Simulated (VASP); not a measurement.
# YGa (Fm-3m) in VASP: single point with PBE

Aim: the single point of YGa with PBE.

All numbers are computed with VASP 6.6.1; they aren't measurements. Logs are shortened: lines on timing, memory, paths and dates and some standing lists are left out, and cuts for length are marked.

### 1 The cell of the first run

It takes space group Fm-3m (No. 225, cubic). Conventional cell: a = 5.742 Å, b = 5.742 Å, c = 5.742 Å, α = 90.00°, β = 90.00°, γ = 90.00°. Within 3.8 Å of Y (site symmetry m-3m) lie 6 Ga at 2.87 Å. Within 3.8 Å of Ga (site symmetry m-3m) lie 6 Y at 2.87 Å.

### 2 Single point, PBE

Contents of POSCAR:

```
YGa
1.0
    0.0000000000      2.8711160000      2.8711160000
    2.8711160000      0.0000000000      2.8711160000
    2.8711160000      2.8711160000      0.0000000000
Y Ga
1 1
Direct
    0.5000000000      0.5000000000      0.5000000000
    0.0000000000      0.0000000000      0.0000000000
```

Contents of INCAR.step1:

```
PREC = Accurate
ENCUT = 400
EDIFF = 1E-6
ISMEAR = -1
SIGMA = 0.1
LREAL = False
LASPH = True
NELM = 120
ALGO = Normal
ISIF = 2
LWAVE = False
LCHARG = True
LMAXMIX = 4
GGA = PE
NBANDS = 19
GGA_COMPAT = False
NEDOS = 2001
LORBIT = 11
```

Contents of KPOINTS.step1:

```
Automatic mesh
0
Gamma
  10 10 10
```

Contents of INCAR.step2:

```
PREC = Accurate
ENCUT = 400
EDIFF = 1E-6
ISMEAR = -5
SIGMA = 0.1
LREAL = False
LASPH = True
NELM = 120
ALGO = Normal
ISIF = 2
LWAVE = False
LCHARG = False
LMAXMIX = 4
GGA = PE
LORBIT = 11
NBANDS = 19
NEDOS = 2001
ICHARG = 11
GGA_COMPAT = False
```

Contents of KPOINTS.step2:

```
Automatic mesh
0
Gamma
  15 15 15
```

Potentials or basis: VASP PAW PBE potentials, release 64 (Y_sv, Ga_d).

Command:

```sh
$ cat potpaw_PBE.64/Y_sv/POTCAR potpaw_PBE.64/Ga_d/POTCAR > POTCAR
$ cp INCAR.step1 INCAR
$ cp KPOINTS.step1 KPOINTS
$ mpirun -np 1 vasp_std > vasp.out
$ cp INCAR.step2 INCAR
$ cp KPOINTS.step2 KPOINTS
$ mpirun -np 1 vasp_std > vasp.out
```

OUTCAR:

```text
PREC = Accurate
   ENCUT = 400
   EDIFF = 1E-6
   ISMEAR = -5
   LREAL = False
   LASPH = True
   NELM = 120
   ISIF = 2
   GGA = PE
   LORBIT = 11
   ICHARG = 11

 ion  position               nearest neighbor table
   1  0.500  0.500  0.500-   2 2.87   2 2.87   2 2.87   2 2.87   2 2.87   2 2.87
   2  0.000  0.000  0.000-   1 2.87   1 2.87   1 2.87   1 2.87   1 2.87   1 2.87

  LATTYP: Found a face centered cubic cell.
 ALAT       =     5.7422320000

  Lattice vectors:

 A1 = (   0.0000000000,   2.8711160000,   2.8711160000)
 A2 = (   2.8711160000,   0.0000000000,   2.8711160000)
 A3 = (   2.8711160000,   2.8711160000,   0.0000000000)

Analysis of symmetry for initial positions (statically):
=====================================================================
 Subroutine PRICEL returns:
 Original cell was already a primitive cell.

 Routine SETGRP: Setting up the symmetry group for a
 face centered cubic supercell.

 Subroutine GETGRP returns: Found 48 space group operations
 (whereof 48 operations were pure point group operations)
 out of a pool of 48 trial point group operations.

The static configuration has the point symmetry O_h .

Analysis of symmetry for dynamics (positions and initial velocities):
=====================================================================
 Subroutine PRICEL returns:
 Original cell was already a primitive cell.

 Routine SETGRP: Setting up the symmetry group for a
 face centered cubic supercell.

 Subroutine GETGRP returns: Found 48 space group operations
 (whereof 48 operations were pure point group operations)
 out of a pool of 48 trial point group operations.

The dynamic configuration has the point symmetry O_h .

 Subroutine INISYM returns: Found 48 space group operations
 (whereof 48 operations are pure point group operations),
 and found     1 'primitive' translations

----------------------------------------------------------------------------------------

                                     Primitive cell

  volume of cell :      47.3350

  direct lattice vectors                    reciprocal lattice vectors
     0.000000000  2.871116000  2.871116000    -0.174148310  0.174148310  0.174148310
     2.871116000  0.000000000  2.871116000     0.174148310 -0.174148310  0.174148310
     2.871116000  2.871116000  0.000000000     0.174148310  0.174148310 -0.174148310

  length of vectors
     4.060371186  4.060371186  4.060371186     0.301633721  0.301633721  0.301633721

[... 87 lines left out ...]
   NFREE  =      0    steps in history (QN), initial steepest desc. (CG)
   ISIF   =      2    stress and relaxation
   ISYM   =      2    0-nonsym 1-usesym 2-fastsym
   POTIM  = 0.5000    time-step for ionic-motion
   TEBEG  =    0.0;   TEEND  =   0.0 temperature during run
   PSTRESS=    0.0 pullay stress
   NELECT =      24.0000    total number of electrons
   NUPDOWN=      -1.0000    fix difference up-down
   EMIN   =  10.00;   EMAX   =-10.00  energy-range for DOS
   EFERMI =   0.00;   METHOD = LEGACY
   ISMEAR =    -5;   SIGMA  =   0.10  broadening in eV -4-tet -1-fermi 0-gaus
   EFERMI_NEDOS =   21; number of points for ismear=-14 and -15
   IALGO  =     38    algorithm
   IMIX   =      4    mixing-type and parameters
     AMIX     =   0.40;   BMIX     =  1.00
     AMIX_MAG =   1.60;   BMIX_MAG =  1.00
  volume/ion in A,a.u.               =      23.67       159.72
  Fermi-wavevector in a.u.,A,eV,Ry     =   1.305423  2.466891 23.186076  1.704129
  Thomas-Fermi vector in A             =   2.436293
   LORBIT       =     11    0 simple, 1 ext, 2 COOP (PROOUT), +10 PAW based schemes
   GGA     = PE    functional components
   LHFCALC =     F    Hartree Fock is set to
   AEXX    =    0.0000 exact exchange contribution
   IVDW    =     0    specifies the selected vdW correction
   LEPSILON=     F    determine dielectric tensor
   LRPA    =     F    only Hartree local field effects (RPA)
 non-spin polarized calculation
 Fermi weights with tetrahedron method with Bloechl corrections
  energy-cutoff  :      400.00
  volume of cell :       47.33
 maximum number of plane-waves:       882

 number of electron      24.0000014 magnetization

 Free energy of the ion-electron system (eV)
  ---------------------------------------------------
  ext. energy  EPLUGINS =         0.00000000
  ---------------------------------------------------
  free energy    TOTEN  =        -9.83953264 eV

  energy without entropy =       -9.83953264  energy(sigma->0) =       -9.83953264

 E-fermi :   3.8993     XC(G=0): -10.3366

 val. band max:        3.9513548607   @ k =  -0.1333   0.1333   0.0000
 cond. band min:       3.8927434200   @ k =  -0.2667   0.2000   0.0000
 fundamental gap:     -0.0586114407
 Fermi energy:         3.8993394324

 k-point     1 :       0.0000    0.0000    0.0000
  band No.  band energies     occupation
      1     -38.1554      2.00000
      2     -18.1196      2.00000
      3     -18.1196      2.00000
      4     -18.1196      2.00000
      5     -10.5142      2.00000
      6     -10.5142      2.00000
[... 505 lines left out ...]
      6     -10.4877      2.00000
[... 11 lines left out ...]
     18       9.8320      0.00000
     19      13.0173      0.00000

 [... further k-points ...]

------------------------ aborting loop because EDIFF is reached ----------------------------------------

  FORCE on cell =-STRESS in cart. coord.  units (eV):
  Direction    XX          YY          ZZ          XY          YZ          ZX
  --------------------------------------------------------------------------------------
  -------------------------------------------------------------------------------------
  Total        1.8019994      1.8019994      1.8019994     -0.0000000      0.0000000      0.0000000
  in kB       60.9934238     60.9934238     60.9934238     -0.0000000      0.0000000      0.0000000
  external PRESSURE =      60.9934238 kB  Pullay stress =       0.0000000 kB

 VOLUME and BASIS-vectors are now :
 -----------------------------------------------------------------------------
  energy-cutoff  :      400.00
  volume of cell :       47.33
      direct lattice vectors                 reciprocal lattice vectors
     0.000000000  2.871116000  2.871116000    -0.174148310  0.174148310  0.174148310
     2.871116000  0.000000000  2.871116000     0.174148310 -0.174148310  0.174148310
     2.871116000  2.871116000  0.000000000     0.174148310  0.174148310 -0.174148310

 POSITION                                       TOTAL-FORCE (eV/Angst)
 -----------------------------------------------------------------------------------
      2.87112      2.87112      2.87112         0.000000     -0.000000     -0.000000
      0.00000      0.00000      0.00000        -0.000000      0.000000      0.000000
 -----------------------------------------------------------------------------------
    total drift:                                0.000000      0.000000      0.000000

  FREE ENERGIE OF THE ION-ELECTRON SYSTEM (eV)
  ---------------------------------------------------
  free  energy   TOTEN  =        -9.8395326357 eV

  energy  without entropy=       -9.8395326357  energy(sigma->0) =       -9.83953264

 total charge

# of ion       s       p       d       f       tot
--------------------------------------------------
    1        2.203   6.355   1.052   0.019   9.628
    2        1.043   0.771   9.924   0.000  11.738
--------------------------------------------------
tot          3.246   7.126  10.976   0.019  21.366
```

OSZICAR.step1:

```text
N       E                     dE             d eps       ncg     rms          rms(c)
DAV:   1     0.122098879110E+03    0.12210E+03   -0.11043E+04  1891   0.154E+03
DAV:   2     0.139137010417E+01   -0.12071E+03   -0.11764E+03  1866   0.330E+02
DAV:   3    -0.981272508298E+01   -0.11204E+02   -0.11047E+02  2834   0.776E+01
DAV:   4    -0.102588819530E+02   -0.44616E+00   -0.44251E+00  2388   0.117E+01
DAV:   5    -0.102692140511E+02   -0.10332E-01   -0.10329E-01  2361   0.156E+00    0.300E+01
DAV:   6    -0.995567350410E+01    0.31354E+00   -0.36289E-01  1984   0.394E+00    0.190E+01
DAV:   7    -0.990898760726E+01    0.46686E-01   -0.59983E-01  2545   0.481E+00    0.235E+00
DAV:   8    -0.989516586451E+01    0.13822E-01   -0.14287E-01  1884   0.231E+00    0.113E+00
DAV:   9    -0.989285280956E+01    0.23131E-02   -0.15006E-02  1992   0.749E-01    0.150E-01
DAV:  10    -0.989290554688E+01   -0.52737E-04   -0.59885E-04  2152   0.178E-01    0.252E-01
DAV:  11    -0.989289741263E+01    0.81342E-05   -0.27008E-04  2535   0.104E-01    0.896E-02
DAV:  12    -0.989289322261E+01    0.41900E-05   -0.13617E-05  1931   0.244E-02    0.344E-02
DAV:  13    -0.989289218726E+01    0.10353E-05   -0.35827E-06  2271   0.115E-02    0.101E-03
DAV:  14    -0.989289204945E+01    0.13780E-06   -0.16666E-07  1016   0.295E-03
   1 F= -.98928920E+01 E0= -.98481844E+01  d E =-.894153E-01
```

It took 1.8 min on 1 thread of Intel Xeon (Emerald Rapids), shared host; peak memory 0.22 GiB.

What came out:

```yaml
Valence_electrons_inside_the_program's_atomic_spheres: Y 9.63; Ga 11.74
```
